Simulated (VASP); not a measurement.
# PW (Fm-3m) in VASP: single point with PBE

Aim: the single point of PW with PBE.

Everything below comes from runs of VASP 6.6.1. Logs are shortened: lines on timing, memory, paths and dates and some standing lists are left out, and cuts for length are marked.

## Step 1: The cell of the first run

Symmetry: Fm-3m, No. 225, cubic system. The conventional cell has a = 4.966 Å, b = 4.966 Å, c = 4.966 Å, α = 90.00°, β = 90.00°, γ = 90.00°. W (site symmetry m-3m) has 6 P at 2.48 Å within 3.3 Å. Within 3.3 Å of P (site symmetry m-3m) lie 6 W at 2.48 Å.

## Step 2: Single point, PBE, non-collinear spin, zero start, spin-orbit coupling

File POSCAR:

```
PW
1.0
    0.0000000000      2.4828567913      2.4828567913
    2.4828567913      0.0000000000      2.4828567913
    2.4828567913      2.4828567913      0.0000000000
W P
1 1
Direct
    0.5000000000      0.5000000000      0.5000000000
    0.0000000000      0.0000000000      0.0000000000
```

File INCAR.step1:

```
SYSTEM = PW
PREC = Accurate
ENCUT = 400
EDIFF = 1E-6
ISMEAR = 0
SIGMA = 0.05
LREAL = .FALSE.
LASPH = .TRUE.
NELM = 200
ALGO = Normal
ISIF = 2
LWAVE = .FALSE.
LCHARG = .TRUE.
MAGMOM = 0 0 0 0 0 0
LSORBIT = .TRUE.
GGA_COMPAT = .FALSE.
LORBMOM = .TRUE.
LMAXMIX = 4
GGA = PE
NBANDS = 31
NEDOS = 2001
LORBIT = 11
```

File KPOINTS.step1:

```
Automatic mesh
0
G
  12 12 12
  0 0 0
```

File INCAR.step2:

```
SYSTEM = PW
PREC = Accurate
ENCUT = 400
EDIFF = 1E-6
ISMEAR = -5
SIGMA = 0.05
LREAL = .FALSE.
LASPH = .TRUE.
NELM = 200
ALGO = Normal
ISIF = 2
LWAVE = .FALSE.
LCHARG = .FALSE.
MAGMOM = 0 0 0 0 0 0
LORBIT = 11
LSORBIT = .TRUE.
GGA_COMPAT = .FALSE.
LORBMOM = .TRUE.
LMAXMIX = 4
GGA = PE
NEDOS = 1001
ICHARG = 11
```

File KPOINTS.step2:

```
Automatic mesh
0
G
  18 18 18
  0 0 0
```

Potentials or basis: VASP PAW PBE potentials, release 64 (W_sv, P).

Run with:

```sh
cat potpaw_PBE.64/W_sv/POTCAR potpaw_PBE.64/P/POTCAR > POTCAR
cp INCAR.step1 INCAR
cp KPOINTS.step1 KPOINTS
mpirun -np 1 vasp_ncl > vasp.out
cp INCAR.step2 INCAR
cp KPOINTS.step2 KPOINTS
mpirun -np 1 vasp_ncl > vasp.out
```

OUTCAR:

```text
SYSTEM = PW
   PREC = Accurate
   ENCUT = 400
   EDIFF = 1E-6
   ISMEAR = -5
   LREAL = .FALSE.
   LASPH = .TRUE.
   NELM = 200
   ISIF = 2
   LORBIT = 11
   LSORBIT = .TRUE.
   GGA = PE
   ICHARG = 11

 ion  position               nearest neighbor table
   1  0.500  0.500  0.500-   2 2.48   2 2.48   2 2.48   2 2.48   2 2.48   2 2.48
   2  0.000  0.000  0.000-   1 2.48   1 2.48   1 2.48   1 2.48   1 2.48   1 2.48

  LATTYP: Found a face centered cubic cell.
 ALAT       =     4.9657135826

  Lattice vectors:

 A1 = (   0.0000000000,   2.4828567913,   2.4828567913)
 A2 = (   2.4828567913,   0.0000000000,   2.4828567913)
 A3 = (   2.4828567913,   2.4828567913,   0.0000000000)

Analysis of symmetry for initial positions (statically):
=====================================================================
 Subroutine PRICEL returns:
 Original cell was already a primitive cell.

 Routine SETGRP: Setting up the symmetry group for a
 face centered cubic supercell.

 Subroutine GETGRP returns: Found 48 space group operations
 (whereof 48 operations were pure point group operations)
 out of a pool of 48 trial point group operations.

The static configuration has the point symmetry O_h .

Analysis of symmetry for dynamics (positions and initial velocities):
=====================================================================
 Subroutine PRICEL returns:
 Original cell was already a primitive cell.

 Routine SETGRP: Setting up the symmetry group for a
 face centered cubic supercell.

 Subroutine GETGRP returns: Found 48 space group operations
 (whereof 48 operations were pure point group operations)
 out of a pool of 48 trial point group operations.

The dynamic configuration has the point symmetry O_h .

Analysis of structural, dynamic, and magnetic symmetry:
=====================================================================
 Subroutine PRICEL returns:
 Original cell was already a primitive cell.

 Routine SETGRP: Setting up the symmetry group for a
 face centered cubic supercell.

 Subroutine GETGRP returns: Found 48 space group operations
 (whereof 48 operations were pure point group operations)
 out of a pool of 48 trial point group operations.

The overall configuration has the point symmetry O_h .

 Subroutine INISYM returns: Found 48 space group operations
 (whereof 48 operations are pure point group operations),
 and found     1 'primitive' translations

----------------------------------------------------------------------------------------

                                     Primitive cell

  volume of cell :      30.6115

  direct lattice vectors                    reciprocal lattice vectors
     0.000000000  2.482856791  2.482856791    -0.201380926  0.201380926  0.201380926
     2.482856791  0.000000000  2.482856791     0.201380926 -0.201380926  0.201380926
     2.482856791  2.482856791  0.000000000     0.201380926  0.201380926 -0.201380926

  length of vectors
     3.511289748  3.511289748  3.511289748     0.348801996  0.348801996  0.348801996

  position of ions in fractional coordinates (direct lattice)
     0.500000000  0.500000000  0.500000000
     0.000000000  0.000000000  0.000000000

  ion indices of the primitive-cell ions
   primitive index   ion index
                 1           1
                 2           2

----------------------------------------------------------------------------------------

 KPOINTS: Automatic mesh

Automatic generation of k-mesh.
 Grid dimensions read from file:
 generate k-points for:   18   18   18

 Generating k-lattice:

  Cartesian coordinates                     Fractional coordinates (reciprocal lattice)
    -0.011187829  0.011187829  0.011187829     0.055555556  0.000000000  0.000000000
     0.011187829 -0.011187829  0.011187829     0.000000000  0.055555556  0.000000000
     0.011187829  0.011187829 -0.011187829     0.000000000  0.000000000  0.055555556
[... 93 lines left out ...]
 maximum number of plane-waves:      1136

 number of electron      18.9999994 magnetization       0.0000000      0.0000000     -0.0000000

 Free energy of the ion-electron system (eV)
  ---------------------------------------------------
  ext. energy  EPLUGINS =         0.00000000
  ---------------------------------------------------
  free energy    TOTEN  =       -18.34738349 eV

  energy without entropy =      -18.34738349  energy(sigma->0) =      -18.34738349

 E-fermi :  11.0022     XC(G=0): -12.4371

 val. band max:       11.0428171858   @ k =  -0.4444   0.1111   0.0556
 cond. band min:      10.8990781216   @ k =   0.0556   0.0000   0.0000
 fundamental gap:     -0.1437390642
 Fermi energy:        11.0021675897

 k-point     1 :       0.0000    0.0000    0.0000
  band No.  band energies     occupation
      1     -63.7589      1.00000
      2     -63.7589      1.00000
      3     -33.8725      1.00000
      4     -33.8725      1.00000
      5     -25.1654      1.00000
      6     -25.1654      1.00000
[... 685 lines left out ...]
     25      14.6827      0.00000
     26      14.6827      0.00000

 [... further k-points ...]

------------------------ aborting loop because EDIFF is reached ----------------------------------------

  FORCE on cell =-STRESS in cart. coord.  units (eV):
  Direction    XX          YY          ZZ          XY          YZ          ZX
  --------------------------------------------------------------------------------------
  -------------------------------------------------------------------------------------
  Total        0.1618134      0.1618134      0.1618134      0.0000000      0.0000000     -0.0000000
  in kB        8.4691563      8.4691563      8.4691563      0.0000000      0.0000000     -0.0000000
  external PRESSURE =       8.4691563 kB  Pullay stress =       0.0000000 kB

 VOLUME and BASIS-vectors are now :
 -----------------------------------------------------------------------------
  energy-cutoff  :      400.00
  volume of cell :       30.61
      direct lattice vectors                 reciprocal lattice vectors
     0.000000000  2.482856791  2.482856791    -0.201380926  0.201380926  0.201380926
     2.482856791  0.000000000  2.482856791     0.201380926 -0.201380926  0.201380926
     2.482856791  2.482856791  0.000000000     0.201380926  0.201380926 -0.201380926

 POSITION                                       TOTAL-FORCE (eV/Angst)
 -----------------------------------------------------------------------------------
      2.48286      2.48286      2.48286         0.000000      0.000000     -0.000000
      0.00000      0.00000      0.00000        -0.000000     -0.000000      0.000000
 -----------------------------------------------------------------------------------
    total drift:                               -0.000000     -0.000000     -0.000000

  FREE ENERGIE OF THE ION-ELECTRON SYSTEM (eV)
  ---------------------------------------------------
  free  energy   TOTEN  =       -18.3473834938 eV

  energy  without entropy=      -18.3473834938  energy(sigma->0) =      -18.34738349

 orbital moment (x)

 # of ion     p       d       tot
 ----------------------------------------
  1         0.000  -0.000  -0.000
  2         0.000   0.000   0.000
 ----------------------------------------
            0.000  -0.000  -0.000

 orbital moment (y)

 # of ion     p       d       tot
 ----------------------------------------
  1         0.000   0.000   0.000
  2         0.000   0.000   0.000
 ----------------------------------------
            0.000   0.000   0.000

 orbital moment (z)

 # of ion     p       d       tot
 ----------------------------------------
  1         0.000   0.000   0.000
  2         0.000   0.000   0.000
 ----------------------------------------
            0.000   0.000   0.000

 Spin-Orbit-Coupling matrix elements

 Ion:    1  E_soc:     -1.6022328
 l=   1
     0.0000000    -0.2274839    -0.2274839
    -0.2274839     0.0000000    -0.2274839
    -0.2274839    -0.2274839     0.0000000
 l=   2
     0.0000000    -0.0110697     0.0000000    -0.0110697    -0.0284852
    -0.0110697     0.0000000    -0.0213639    -0.0110697    -0.0071213
     0.0000000    -0.0213639     0.0000000    -0.0213639     0.0000000
    -0.0110697    -0.0110697    -0.0213639     0.0000000    -0.0071213
    -0.0284852    -0.0071213     0.0000000    -0.0071213     0.0000000
 l=   3
     0.0000000     0.0000000     0.0000000     0.0000000     0.0000000     0.0000000     0.0000000
     0.0000000     0.0000000     0.0000000     0.0000000     0.0000000     0.0000000     0.0000000
     0.0000000     0.0000000     0.0000000     0.0000000     0.0000000     0.0000000     0.0000000
     0.0000000     0.0000000     0.0000000     0.0000000     0.0000000     0.0000000     0.0000000
     0.0000000     0.0000000     0.0000000     0.0000000     0.0000000     0.0000000     0.0000000
     0.0000000     0.0000000     0.0000000     0.0000000     0.0000000     0.0000000     0.0000000
     0.0000000     0.0000000     0.0000000     0.0000000     0.0000000     0.0000000     0.0000000

 Ion:    2  E_soc:     -0.0021844
 l=   1
     0.0000000    -0.0003641    -0.0003641
    -0.0003641     0.0000000    -0.0003641
    -0.0003641    -0.0003641     0.0000000
 l=   2
     0.0000000     0.0000000     0.0000000     0.0000000     0.0000000
     0.0000000     0.0000000     0.0000000     0.0000000     0.0000000
     0.0000000     0.0000000     0.0000000     0.0000000     0.0000000
     0.0000000     0.0000000     0.0000000     0.0000000     0.0000000
     0.0000000     0.0000000     0.0000000     0.0000000     0.0000000
 l=   3
     0.0000000     0.0000000     0.0000000     0.0000000     0.0000000     0.0000000     0.0000000
     0.0000000     0.0000000     0.0000000     0.0000000     0.0000000     0.0000000     0.0000000
     0.0000000     0.0000000     0.0000000     0.0000000     0.0000000     0.0000000     0.0000000
     0.0000000     0.0000000     0.0000000     0.0000000     0.0000000     0.0000000     0.0000000
     0.0000000     0.0000000     0.0000000     0.0000000     0.0000000     0.0000000     0.0000000
     0.0000000     0.0000000     0.0000000     0.0000000     0.0000000     0.0000000     0.0000000
     0.0000000     0.0000000     0.0000000     0.0000000     0.0000000     0.0000000     0.0000000

 total charge

# of ion       s       p       d       tot
------------------------------------------
    1        2.305   6.227   3.495  12.026
    2        1.007   1.533   0.000   2.539
--------------------------------------------------
tot          3.311   7.759   3.495  14.565

 magnetization (x)

# of ion       s       p       d       tot
------------------------------------------
    1        0.000   0.000   0.000   0.000
    2       -0.000  -0.000   0.000  -0.000
--------------------------------------------------
tot         -0.000  -0.000   0.000  -0.000

 magnetization (y)

# of ion       s       p       d       tot
------------------------------------------
    1        0.000   0.000  -0.000  -0.000
    2        0.000  -0.000   0.000   0.000
--------------------------------------------------
tot          0.000  -0.000  -0.000  -0.000

 magnetization (z)

# of ion       s       p       d       tot
------------------------------------------
    1        0.000   0.000   0.000   0.000
    2        0.000   0.000   0.000   0.000
--------------------------------------------------
tot          0.000   0.000   0.000   0.000
```

It took 5.4 min on 1 thread of Oxide Virtual Turin-like, shared host; peak memory 0.26 GiB.

What came out:

| Item | Value |
| --- | --- |
| Net moment | 0.00 μB per cell |
| Valence electrons inside the program's atomic spheres | W 12.03; P 2.54 |

Moments on the atoms (μB; x, y, z):
```
W   0.00 0.00 0.00
P   0.00 0.00 0.00
```
